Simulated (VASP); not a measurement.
Output of a VASP run:

File OSZICAR:
```
...
   4 F= -.14042177E+02 E0= -.14042174E+02  d E =-.726800E-02
       N       E                     dE             d eps       ncg     rms          rms(c)
DAV:   1    -0.140424716256E+02   -0.29489E-03   -0.11752E-02   768   0.811E-01    0.777E-02
DAV:   2    -0.140423254764E+02    0.14615E-03   -0.89256E-04   880   0.211E-01    0.360E-02
DAV:   3    -0.140422997284E+02    0.25748E-04   -0.58021E-05  1080   0.493E-02    0.175E-02
DAV:   4    -0.140422955602E+02    0.41682E-05   -0.22811E-05  1208   0.284E-02    0.883E-03
DAV:   5    -0.140422964534E+02   -0.89321E-06   -0.28307E-06   808   0.929E-03
   5 F= -.14042296E+02 E0= -.14042294E+02  d E =-.119325E-03
       N       E                     dE             d eps       ncg     rms          rms(c)
DAV:   1    -0.140441385384E+02   -0.18430E-02   -0.10666E-01   768   0.244E+00    0.234E-01
DAV:   2    -0.140428204102E+02    0.13181E-02   -0.80725E-03   856   0.636E-01    0.109E-01
DAV:   3    -0.140425864378E+02    0.23397E-03   -0.53011E-04  1104   0.149E-01    0.526E-02
DAV:   4    -0.140425474038E+02    0.39034E-04   -0.20308E-04  1200   0.843E-02    0.263E-02
DAV:   5    -0.140425532711E+02   -0.58673E-05   -0.27901E-05  1200   0.279E-02    0.131E-02
DAV:   6    -0.140425539740E+02   -0.70289E-06   -0.84555E-06   904   0.180E-02
   6 F= -.14042554E+02 E0= -.14042549E+02  d E =-.376846E-03
       N       E                     dE             d eps       ncg     rms          rms(c)
DAV:   1    -0.140489371494E+02   -0.63839E-02   -0.42750E-01   768   0.490E+00    0.469E-01
DAV:   2    -0.140436609189E+02    0.52762E-02   -0.32116E-02   848   0.127E+00    0.219E-01
DAV:   3    -0.140427308437E+02    0.93008E-03   -0.21716E-03  1120   0.303E-01    0.104E-01
DAV:   4    -0.140425791003E+02    0.15174E-03   -0.78204E-04  1208   0.164E-01    0.523E-02
DAV:   5    -0.140426003702E+02   -0.21270E-04   -0.12204E-04  1208   0.584E-02    0.272E-02
DAV:   6    -0.140426014896E+02   -0.11195E-05   -0.34502E-05   880   0.368E-02    0.393E-03
DAV:   7    -0.140426016370E+02   -0.14742E-06   -0.37602E-06   872   0.122E-02
   7 F= -.14042602E+02 E0= -.14042586E+02  d E =-.424509E-03
       N       E                     dE             d eps       ncg     rms          rms(c)
DAV:   1    -0.140436119051E+02   -0.10104E-02   -0.64740E-02   768   0.191E+00    0.183E-01
DAV:   2    -0.140428249823E+02    0.78692E-03   -0.49337E-03   864   0.498E-01    0.860E-02
DAV:   3    -0.140426827042E+02    0.14228E-03   -0.31407E-04  1104   0.115E-01    0.415E-02
DAV:   4    -0.140426567669E+02    0.25937E-04   -0.12877E-04  1192   0.676E-02    0.207E-02
DAV:   5    -0.140426589444E+02   -0.21775E-05   -0.15396E-05  1200   0.207E-02    0.995E-03
DAV:   6    -0.140426586580E+02    0.28637E-06   -0.49067E-06   800   0.135E-02
   8 F= -.14042659E+02 E0= -.14042649E+02  d E =-.481530E-03
       N       E                     dE             d eps       ncg     rms          rms(c)
DAV:   1    -0.140427493156E+02   -0.90371E-04   -0.16668E-02   768   0.761E-01    0.536E-02
DAV:   2    -0.140427553422E+02   -0.60265E-05   -0.66116E-04   960   0.176E-01    0.274E-02
DAV:   3    -0.140427454027E+02    0.99394E-05   -0.27049E-05  1216   0.372E-02    0.194E-02
DAV:   4    -0.140427442761E+02    0.11266E-05   -0.58316E-06   888   0.140E-02    0.105E-02
DAV:   5    -0.140427446559E+02   -0.37975E-06   -0.34879E-06   976   0.111E-02
   9 F= -.14042745E+02 E0= -.14042731E+02  d E =-.859979E-04
```

**OUTCAR**
```
------------------------ aborting loop because EDIFF is reached ----------------------------------------
  FORCE on cell =-STRESS in cart. coord.  units (eV):
  Direction    XX          YY          ZZ          XY          YZ          ZX
  --------------------------------------------------------------------------------------
  Total       -0.0518211     -0.0518211     -0.0073632      0.0000000      0.0000000      0.0000000
  in kB       -1.0953490     -1.0953492     -0.1556365      0.0000000      0.0000000      0.0000000
  external PRESSURE =      -0.7821116 kB  Pullay stress =       0.0000000 kB
  volume of cell :       75.80
      direct lattice vectors                 reciprocal lattice vectors
     1.887245653 -3.268805586 -0.000000000     0.264936363 -0.152961070 -0.000000000
     1.887245653  3.268805586  0.000000000     0.264936363  0.152961070  0.000000000
    -0.000000000 -0.000000000  6.143523445     0.000000000 -0.000000000  0.162773042
  FREE ENERGIE OF THE ION-ELECTRON SYSTEM (eV)
  ---------------------------------------------------
  free  energy   TOTEN  =       -14.0427446559 eV

  energy  without entropy=      -14.0427180147  energy(sigma->0) =      -14.04273134

 reached required accuracy - stopping structural energy minimisation
```
(Selected blocks of OUTCAR.)

**POSCAR**
```
ZrSe2
1
    1.8755562595    -3.2485589582     0.0000000000
    1.8755562595     3.2485589582    -0.0000000000
   -0.0000000000     0.0000000000     6.1595067171
Zr Se
1 2
Direct
  0.0000000000   1.0000000000   1.0000000000
  0.3333330000   0.6666670000   0.2558553769
  0.6666670000   0.3333330000   0.7441446231
```

Reconstruct the remaining input files.

This is not unique; one that fits is the input of the run itself, optB86b-vdW, plane waves, VASP's PBE PAW potentials (set 64).

INCAR:
```
! general
SYSTEM    =  ZrSe2
PREC      =  Accurate
ENCUT     =  520
LREAL     =  .FALSE.   ! projection in real space or not
LASPH     =  .TRUE.

! electronic loop
EDIFF     =  1E-6   ! SCF stop (eV)
NELM      =  100   ! most electronic steps
ALGO      =  Normal
LMAXMIX   =  4   ! l cut-off of mixed one-centre charges

! smearing
ISMEAR    =  0   ! Gaussian
SIGMA     =  0.05   ! width (eV)

! functional
GGA       =  MK
LUSE_VDW  =  .TRUE.
AGGAC     =  0.0
PARAM1    =  0.1234
PARAM2    =  1.0

! ions
IBRION    =  2   ! conjugate gradients
NSW       =  60   ! most ionic steps
ISIF      =  3
EDIFFG    =  -0.02

! output
LWAVE     =  .FALSE.
LCHARG    =  .FALSE.
```

File KPOINTS:
```
Automatic mesh
0
Gamma
6 6 4
0 0 0
```

POTCAR, in this order: Zr_sv Se (PBE.64 set). Program: vasp_std.

The compound is ZrSe2 in the 1T layered structure. This run relaxes it. Symmetry was kept, so distortions that lower it aren't found. The start is the result of an earlier pass.
